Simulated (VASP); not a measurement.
All values below come from PBE GGA, VASP's PBE PAW potentials (set 64) (plane waves; VASP).

The input files of a VASP run:

File POSCAR:
```
GaN
1
    3.1203680000     0.0000000000     0.0000000000
   -1.5601840000     2.7023180000     0.0000000000
    0.0000000000     0.0000000000     5.0807240000
Ga N
2 2
Direct
  0.6666670000   0.3333330000   0.4990800000
  0.3333330000   0.6666670000   0.9990800000
  0.6666670000   0.3333330000   0.8759200000
  0.3333330000   0.6666670000   0.3759200000
```

INCAR:
```
PREC=Accurate
LASPH=.True.   # aspherical one-centre terms
ISMEAR=0
LWAVE=.False.
ISIF=2
SIGMA=0.01
GGA=PE   # PBE
ALGO=Normal
IBRION=8   # DFPT with symmetry
NSW=1   # most ionic steps
NELM=100
LEPSILON=.True.
SYSTEM=GaN
ENCUT=400
LMAXMIX=4   # l cut-off of mixed one-centre charges
EDIFF=1E-8   # SCF stop (eV)
LCHARG=.False.
LREAL=.False.
```

### KPOINTS
```
Automatic mesh
0
Gamma
10 10 5
0 0 0
```

POTCAR, in this order: Ga_d N (PBE.64 set). Program: vasp_std.

The resulting files:

**OUTCAR**
```


 HEAD OF MICROSCOPIC STATIC DIELECTRIC TENSOR (INDEPENDENT PARTICLE, excluding Hartree and local field effects)
 ------------------------------------------------------
           5.574784     0.000000    -0.000000
          -0.000000     5.574784     0.000000
          -0.000000     0.000000     5.748140
 ------------------------------------------------------

 MACROSCOPIC STATIC DIELECTRIC TENSOR (including local field effects in DFT)
 ------------------------------------------------------
           5.444463     0.000000     0.000000
           0.000000     5.444463     0.000000
           0.000000     0.000000     5.632809
 ------------------------------------------------------

 PIEZOELECTRIC TENSOR (including local field effects)  for field in x, y, z        (e  Angst)
          XX          YY          ZZ          XY          YZ          ZX
  --------------------------------------------------------------------------------
  x     0.00000    -0.00000     0.00000    -0.00000     0.00000     1.47251
  y    -0.00000     0.00000     0.00000     0.00000     1.47252     0.00000
  z     1.31569     1.31569    -2.68062     0.00000     0.00000     0.00000

 PIEZOELECTRIC TENSOR (including local field effects)  for field in x, y, z        (C/m^2)
          XX          YY          ZZ          XY          YZ          ZX
  --------------------------------------------------------------------------------
  x     0.00000    -0.00000     0.00000    -0.00000     0.00000     0.55068
  y    -0.00000     0.00000     0.00000     0.00000     0.55068     0.00000
  z     0.49204     0.49204    -1.00248     0.00000     0.00000     0.00000

 BORN EFFECTIVE CHARGES (including local field effects) (in |e|, cummulative output)
 ---------------------------------------------------------------------------------
 ion    1
    1     2.58392     0.00000     0.00000
    2     0.00000     2.58392     0.00000
    3     0.00000    -0.00000     2.72017
 ion    2
    1     2.58392     0.00000     0.00000
    2     0.00000     2.58392     0.00000
    3     0.00000     0.00000     2.72017
 ion    3
    1    -2.58392     0.00000     0.00000
    2    -0.00000    -2.58392     0.00000
    3     0.00000     0.00000    -2.72017
 ion    4
    1    -2.58392     0.00000     0.00000
    2     0.00000    -2.58392    -0.00000
    3    -0.00000     0.00000    -2.72017

   1 f  =   21.926015 THz   137.765216 2PiTHz  731.373141 cm-1    90.678672 meV

   2 f  =   18.276107 THz   114.832169 2PiTHz  609.625319 cm-1    75.583872 meV

   3 f  =   18.276107 THz   114.832167 2PiTHz  609.625309 cm-1    75.583871 meV

   4 f  =   17.883064 THz   112.362604 2PiTHz  596.514801 cm-1    73.958376 meV

   5 f  =   17.883064 THz   112.362602 2PiTHz  596.514791 cm-1    73.958375 meV

   6 f  =   17.158421 THz   107.809538 2PiTHz  572.343316 cm-1    70.961495 meV

   7 f  =   10.493355 THz    65.931691 2PiTHz  350.020631 cm-1    43.397008 meV

   8 f  =    3.869388 THz    24.312083 2PiTHz  129.068895 cm-1    16.002496 meV

   9 f  =    3.869388 THz    24.312082 2PiTHz  129.068893 cm-1    16.002496 meV

  10 f/i=    0.003123 THz     0.019625 2PiTHz    0.104185 cm-1     0.012917 meV

  11 f/i=    0.006712 THz     0.042171 2PiTHz    0.223880 cm-1     0.027758 meV

  12 f/i=    0.006712 THz     0.042171 2PiTHz    0.223880 cm-1     0.027758 meV

 MACROSCOPIC STATIC DIELECTRIC TENSOR IONIC CONTRIBUTION
 ------------------------------------------------------
           3.699205    -0.000000    -0.000000
          -0.000000     3.699205     0.000000
          -0.000000     0.000000     4.448771
 ------------------------------------------------------

 ELASTIC MODULI CONTR FROM IONIC RELAXATION (kBar)
 Direction    XX          YY          ZZ          XY          YZ          ZX
 --------------------------------------------------------------------------------
 XX       -1046.5646    433.0550    586.9642      0.0000     -0.0000     -0.0000
 YY         433.0550  -1046.5647    586.9642     -0.0000      0.0000      0.0000
 ZZ         586.9642    586.9642  -1123.1348      0.0000      0.0000     -0.0000
 XY           0.0000     -0.0000      0.0000   -739.8099      0.0000     -0.0000
 YZ          -0.0000      0.0000      0.0000      0.0000   -267.9213      0.0000
 ZX          -0.0000      0.0000     -0.0000     -0.0000      0.0000   -281.6835
 --------------------------------------------------------------------------------

 PIEZOELECTRIC TENSOR IONIC CONTR  for field in x, y, z        (C/m^2)
          XX          YY          ZZ          XY          YZ          ZX
  --------------------------------------------------------------------------------
  x    -0.00000     0.00000    -0.00000     0.00000     0.00000    -0.96052
  y    -0.00000    -0.00000     0.00000     0.00000    -0.93676     0.00000
  z    -1.09923    -1.09923     2.10333    -0.00000    -0.00000     0.00000
```
(Selected blocks of OUTCAR.)

At this cut-off the stress carries a Pulay error, which pulls relaxed volumes low. The dielectric response may not be converged in the k-mesh; for small gaps it tends to come out too large.

The structure comes from a computed database's GaN entry; how it stands against other phases isn't given here. The cell is wurtzite and was not relaxed at this level: it is compressed, at a computed pressure of about 16 GPa, so its phonons and response aren't those of GaN at zero pressure. By symmetry the YZ and ZX ionic terms should be equal; their difference is numerical noise. The run is one of a series of settings (EDIFF = 1E-8, IBRION = 8, LEPSILON = .TRUE., NSW = 1 against the base run), some of them coarse on purpose.
